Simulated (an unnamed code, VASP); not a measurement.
# Ti9Al44O84 in two plane-wave programs, part 2 of 2

Wanted: the spread between two codes on one cell, functional and k mesh. Of the first pair: The structure shown is frame 41 of the unnamed code's trajectory.

VASP 6.6.1 and the unnamed code.

So far. Step 4 (Comparison): The forces differ by 32 meV/Å r.m.s., which is 2.7 % of the r.m.s. force of 1.176 eV/Å (both taken over all components). Step 5 (unnamed code: dynamics, PBE): This is the run of step 2 again, met here at its other cell.

## Step 6: VASP: single point, PBE, pair 2

Level of this step: PBE, no spin polarisation; plane waves and PAW (Ti_sv, Al, O) (VASP).

The same cell, functional, mesh and smearing now go to VASP, with its own data sets.

The input, INCAR:

```
SYSTEM = Ti9Al44O84
PREC = Accurate
ENCUT = 520
EDIFF = 1E-06
NELM = 120
ISMEAR = -1
SIGMA = 0.078
LREAL = Auto
ALGO = Normal
GGA = PE
NBANDS = 480
LASPH = .TRUE.
LORBIT = 11
LWAVE = .FALSE.
LCHARG = .FALSE.
ISIF = 2
GGA_COMPAT = .FALSE.
EFERMI = MIDGAP
NCORE = 4
```

The input, POSCAR:

```
Ti9Al44O84
1.0
   11.3306200000      0.0000000000      0.0000000000
    0.0000000000     11.3306200000      0.0000000000
    0.0000000000      0.0000000000     11.3306200000
Ti Al O
9 44 84
Direct
    0.1730443700      0.9375126869      0.4391021851
    0.8188430995      0.6696103126      0.0432986015
    0.3591595164      0.6448190832      0.2091588986
    0.2207734440      0.9679081992      0.0901274599
    0.1376623698      0.8990681887      0.8573582028
    0.9505658119      0.0326725281      0.6351550048
    0.5538002333      0.2702764721      0.8701553843
    0.8763774621      0.6063039798      0.3272724705
    0.0099818015      0.6250584699      0.8490003195
    0.5674358508      0.5526528998      0.4201623565
    0.3123394836      0.3078737086      0.4287232296
    0.7211432384      0.9348120403      0.0851321463
    0.4987635275      0.1065431547      0.5181622894
    0.2101385449      0.1387390981      0.6329397685
    0.9395072820      0.0272977119      0.0766242271
    0.1036748210      0.1434078629      0.2824382073
    0.3687529897      0.0500590435      0.8526982636
    0.6829282069      0.7464640064      0.3023753334
    0.1485090842      0.4493752328      0.0518771259
    0.9330116092      0.3115540015      0.2194054694
    0.7983940861      0.1568140137      0.4222540338
    0.5589808854      0.2873276131      0.3384104312
    0.9090588158      0.9207263151      0.3321883533
    0.0964466199      0.2127774120      0.0561928650
    0.3770226166      0.0989001484      0.2804965659
    0.7118674883      0.2504099511      0.1402218060
    0.3259662755      0.5636849528      0.5176415765
    0.4866194436      0.8615062547      0.1409455087
    0.1097645142      0.7002264660      0.1250681781
    0.5233341159      0.1097733399      0.0800132738
[... 101 atom lines left out ...]
    0.3510222742      0.5620610346      0.8870564894
    0.8184547712      0.1027922567      0.7238880132
    0.7849261559      0.0072723293      0.3788671758
    0.4236749622      0.2048784621      0.3981776814
    0.6263470137      0.8349410712      0.4255018702
    0.6227902798      0.2428287243      0.0217022546
```

The input, KPOINTS:

```
Automatic mesh
0
Gamma
1 1 1
0 0 0
```

The projector-augmented-wave data sets are Ti_sv, Al and O (PBE family, release 64).

Launch:

```bash
$ mpirun -np 16 vasp_gam
```

Log:

```text
[... set-up lines as in an earlier step ...]
 entering main loop
       N       E                     dE             d eps       ncg     rms          rms(c)
DAV:   1     0.908439994893E+04    0.90844E+04   -0.42314E+05   960   0.165E+03
DAV:   2     0.142811396607E+03   -0.89416E+04   -0.83690E+04  1096   0.447E+02
DAV:   3    -0.113467604925E+04   -0.12775E+04   -0.12509E+04  1096   0.180E+02
DAV:   4    -0.121735680727E+04   -0.82681E+02   -0.82195E+02  1336   0.466E+01
[...]
DAV:  18    -0.102708153703E+04   -0.42135E-05   -0.60880E-05  1280   0.180E-02    0.171E-02
DAV:  19    -0.102708153644E+04    0.59525E-06   -0.20205E-05  1104   0.919E-03    0.904E-03
DAV:  20    -0.102708153624E+04    0.19756E-06   -0.61981E-06  1032   0.669E-03
   1 F= -.10270815E+04 E0= -.10270815E+04  d E =-.227824E-04
```

Hardware: 16 MPI ranks of Intel Xeon 6975P-C (Granite Rapids), shared host.

From OUTCAR (step 6):

```text
  Total       51.1279010     50.3766841     59.7767776    -10.1439747    -10.2754755     -3.6821846
  in kB       56.3128519     55.4854530     65.8388229    -11.1726891    -11.3175256     -4.0556000
  external PRESSURE =      59.2123759 kB  Pullay stress =       0.0000000 kB

 POSITION                                       TOTAL-FORCE (eV/Angst)
 -----------------------------------------------------------------------------------
      1.96070     10.62260      4.97530         1.167048      1.167352     -0.857177
      9.27800      7.58710      0.49060        -0.256374     -0.550813     -0.172720
      4.06950      7.30620      2.36990         0.144942     -0.497740      0.845794
[...]
5.30510      7.22580      5.54060        -1.903007      0.837743     -0.073170
      6.56870     10.77390      0.17580        -1.970932      0.822071      0.462668
      2.35910      4.41940      8.81820         1.802924     -0.425391      0.000219
      5.24900     10.98630      8.62020        -1.820851      1.567793      0.931320
      2.43730      6.62900      1.39230        -0.763592      0.161844     -0.962050
      7.09460      4.20130      2.55680        -0.643624      0.379511     -1.529144
      0.37460      2.87490      3.93890        -1.386949      2.006091      1.357851
      9.24650      3.78520      0.80440         2.677019      0.358428     -0.481568
      3.59060      6.91020      7.70620        -0.651137      0.122370     -0.807884
      0.31990      0.13908      3.87520         0.311489     -0.451604     -0.784944
[...]
-----------------------------------------------------------------------------------
    total drift:                                0.010852     -0.005906     -0.042584

  FREE ENERGIE OF THE ION-ELECTRON SYSTEM (eV)
  ---------------------------------------------------
  free  energy   TOTEN  =     -1027.0815362398 eV

  energy  without entropy=    -1027.0815134574  energy(sigma->0) =    -1027.08152485

[... 2 parts as in an earlier step ...]

[... 1 further part left out ...]
[key lines of the parts left out:]
E-fermi :   5.4931
```

The run ends at a pressure of 5.92 GPa, with forces up to 4.6 eV/Å.

## Step 7: Comparison

Forces on 10 of the 137 atoms, those with the largest forces and the largest differences (eV/Å; atoms numbered as in POSCAR):

```csv
atom,"unnamed code x, y, z","VASP x, y, z"
Ti9,"0.393, -0.775, 1.650","0.431, -0.775, 1.778"
Al21,"-3.257, 1.536, -2.880","-3.290, 1.541, -2.893"
Al26,"0.316, 0.396, 3.719","0.315, 0.383, 3.773"
Al46,"0.481, -2.149, 3.590","0.493, -2.159, 3.627"
Al50,"-0.783, -2.149, 2.721","-0.791, -2.182, 2.741"
O88,"1.066, 2.972, -0.806","1.079, 2.992, -0.798"
O99,"-0.310, -0.176, -0.138","-0.380, -0.270, -0.182"
O120,"-0.115, -1.442, 0.415","-0.088, -1.592, 0.358"
O130,"-1.844, -1.012, -3.127","-1.891, -1.026, -3.175"
O137,"-2.859, -0.872, -2.006","-2.865, -0.888, -1.996"
```

The forces differ by 29 meV/Å r.m.s., which is 2.5 % of the r.m.s. force of 1.166 eV/Å (both taken over all components).

## Step 8: unnamed code: dynamics, PBE

One frame of this run of dynamics is then solved in both programs, so the motion causes no difference.

The structure compared here is frame 122 of the unnamed code's trajectory.

This is the run of step 2 again, met here at its other cell.

## Step 9: VASP: single point, PBE, pair 3

The same cell, functional, mesh and smearing now go to VASP, with its own data sets.

INCAR is that of step 6.

The input, POSCAR:

```
Ti9Al44O84
1.0
   11.3306200000      0.0000000000      0.0000000000
    0.0000000000     11.3306200000      0.0000000000
    0.0000000000      0.0000000000     11.3306200000
Ti Al O
9 44 84
Direct
    0.1739622368      0.9444143392      0.4436650422
    0.8252416902      0.6574927056      0.0369176621
    0.3702886515      0.6511294175      0.2197849720
    0.2394749802      0.9773604622      0.0966407840
    0.1276805682      0.8976384346      0.8487090733
    0.9466472267      0.0249324397      0.6440071241
    0.5560595978      0.2709119183      0.8794487857
    0.8888127922      0.6142294067      0.3178466845
    0.0211197622      0.6177861406      0.8599264647
    0.5662002609      0.5431035548      0.4018314973
    0.2919963780      0.3346595332      0.4464627708
    0.7180366123      0.9475474422      0.0871090902
    0.4967424554      0.1072668574      0.5115695346
    0.2244978651      0.1462055916      0.6427362316
    0.9507864530      0.0261592040      0.0739588831
    0.1106823810      0.1332407229      0.2833648997
    0.3806764325      0.0475613868      0.8716645691
    0.6895562644      0.7432867751      0.3216240594
    0.1453671555      0.4564975262      0.0498119256
    0.9335587991      0.3277755321      0.2227680392
    0.7928339314      0.1775719246      0.4079476675
    0.5622816757      0.2835325869      0.3340505639
    0.8978325987      0.9261364338      0.3240246341
    0.1157659510      0.2285311836      0.0642065483
    0.3927675626      0.1069403087      0.3026312770
    0.7276653881      0.2439760578      0.1477853816
    0.3179261153      0.5773293959      0.5227957517
    0.4916765367      0.8629183575      0.1339820769
    0.0969938097      0.7046657641      0.1322257741
    0.5142260529      0.1110177554      0.0753621602
[... 101 atom lines left out ...]
    0.3478362173      0.5684507997      0.8758214467
    0.8271480290      0.1075228010      0.7237997568
    0.7795778166      0.0227260291      0.3586652805
    0.4351659486      0.2331116920      0.4212302592
    0.6166299814      0.8453818061      0.4276906295
    0.6124995808      0.2415754831      0.0253384193
```

KPOINTS is that of step 6.

Launch:

```bash
$ mpirun -np 16 vasp_gam
```

Log:

```text
[... set-up lines as in an earlier step ...]
 entering main loop
       N       E                     dE             d eps       ncg     rms          rms(c)
DAV:   1     0.910845792729E+04    0.91085E+04   -0.42312E+05   960   0.165E+03
DAV:   2     0.144686619060E+03   -0.89638E+04   -0.83625E+04  1112   0.447E+02
DAV:   3    -0.113278096147E+04   -0.12775E+04   -0.12504E+04  1096   0.180E+02
DAV:   4    -0.121561881158E+04   -0.82838E+02   -0.82392E+02  1344   0.464E+01
[...]
DAV:  19    -0.102586123118E+04    0.36527E-05   -0.21476E-05  1080   0.103E-02    0.122E-02
DAV:  20    -0.102586122986E+04    0.13235E-05   -0.11716E-05  1080   0.734E-03    0.580E-03
DAV:  21    -0.102586122949E+04    0.36698E-06   -0.18302E-06   736   0.469E-03
   1 F= -.10258612E+04 E0= -.10258611E+04  d E =-.326600E-03
```

From OUTCAR (step 9):

```text
  Total       51.2403711     57.3179524     59.6899963     -6.9678193    -11.3862748     -1.8552105
  in kB       56.4367278     63.1306449     65.7432411     -7.6744355    -12.5409726     -2.0433500
  external PRESSURE =      61.7702046 kB  Pullay stress =       0.0000000 kB

 POSITION                                       TOTAL-FORCE (eV/Angst)
 -----------------------------------------------------------------------------------
      1.97110     10.70080      5.02700        -0.437886     -0.031172      1.328598
      9.35050      7.44980      0.41830        -1.039348      0.808019      2.148017
      4.19560      7.37770      2.49030        -0.896307      1.090105     -1.097245
      2.71340     11.07410      1.09500        -0.380474     -3.039169      0.197898
[...]
5.34650      7.23820      5.43990        -1.241791     -0.112343     -0.197674
      6.36710     10.92570      0.23320         0.741105     -1.040050     -0.144458
      2.51010      4.30540      8.74880         0.667822     -0.516491     -0.354435
      5.03580     11.00740      8.63280         0.720272      0.655503      0.380529
      2.15660      6.68480      1.36110         1.507707     -2.026392     -0.549580
      7.11550      4.08390      2.34390        -1.293040      1.734101      1.224731
      0.37350      2.87950      3.93650         0.025242      0.729634      1.054344
      9.56610      3.53770      0.71330        -0.426246      0.292485      0.790567
      3.49970      6.84480      7.65710        -0.702278      1.159827     -1.320777
[...]
-----------------------------------------------------------------------------------
    total drift:                                0.007987      0.023557      0.008308

  FREE ENERGIE OF THE ION-ELECTRON SYSTEM (eV)
  ---------------------------------------------------
  free  energy   TOTEN  =     -1025.8612294889 eV

  energy  without entropy=    -1025.8609028892  energy(sigma->0) =    -1025.86106619

[... 2 parts as in an earlier step ...]

[... 1 further part left out ...]
[key lines of the parts left out:]
E-fermi :   5.9694
```

The run ends at a pressure of 6.18 GPa, with forces up to 5.1 eV/Å.

## Step 10: Comparison

Forces on 10 of the 137 atoms, those with the largest forces and the largest differences (eV/Å; atoms numbered as in POSCAR):

```csv
atom,"unnamed code x, y, z","VASP x, y, z"
Ti6,"0.895, 0.846, -0.447","1.037, 0.952, -0.441"
Ti8,"-1.538, 0.233, 1.691","-1.633, 0.320, 1.793"
Al10,"0.756, 3.803, 0.511","0.786, 3.847, 0.511"
Al40,"3.013, -2.706, 3.041","3.081, -2.756, 3.070"
Al51,"0.327, 2.068, -3.810","0.336, 2.068, -3.833"
O55,"-0.253, 4.118, -1.377","-0.249, 4.144, -1.396"
O72,"-3.342, 2.760, -2.218","-3.409, 2.810, -2.250"
O97,"-3.354, 0.527, -0.649","-3.467, 0.598, -0.686"
O99,"-0.920, -0.143, -1.224","-1.044, -0.256, -1.285"
O125,"0.087, 1.934, -3.141","0.100, 1.950, -3.226"
```

The forces differ by 32 meV/Å r.m.s., which is 2.7 % of the r.m.s. force of 1.222 eV/Å (both taken over all components).

## Step 11: Summary of results

```json
{
 "r.m.s. force difference (single point, PBE, pair 1)": "2.7 % of the r.m.s. force",
 "r.m.s. force difference (single point, PBE, pair 2)": "2.5 % of the r.m.s. force",
 "r.m.s. force difference (single point, PBE, pair 3)": "2.7 % of the r.m.s. force"
}
```

In words: The r.m.s. force difference is 2.7 % of the r.m.s. force (single point, PBE, pair 1), within the 3 % picked in this series as the mark of a large difference. How closely two codes agree says nothing of how well the functional describes the real material.

[Lines on the potential files, build, host, timing and source positions are cut from VASP's logs without a mark.]

[Logs are printed without paths, hosts, clocks, repeated set-up lines and the standing remarks that a program may print on its own settings, such as how far it seeks lower states.]

[Hosts, paths, dates, database ids (printed as entryN), source tags and the programs' standing remarks are cut or masked in the printed files.]

[VASP runs that did not converge can be left out without a line of their own.]
